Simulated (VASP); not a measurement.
Computed with r2SCAN meta-GGA, VASP's PBE PAW potentials (set 64) (plane waves; VASP).

Gaps are without spin-orbit coupling.

volume per atom: 14.66 Å³/atom
band gap (over mesh and band path): 2.01 eV
smallest direct gap (over mesh and band path): 2.34 eV

Task: Which relaxed crystal gives these values?
A) BaAlSiH, P3m1 (156)
B) RbVF3, Pm-3m (221)
C) HfO2, Fm-3m (225)
D) SnO, P4/nmm (129)

Result: B, RbVF3, Pm-3m (221), computed in ferromagnetic order (3 μB per formula unit); antiferromagnetic order, which needs a larger cell, would change the gaps.
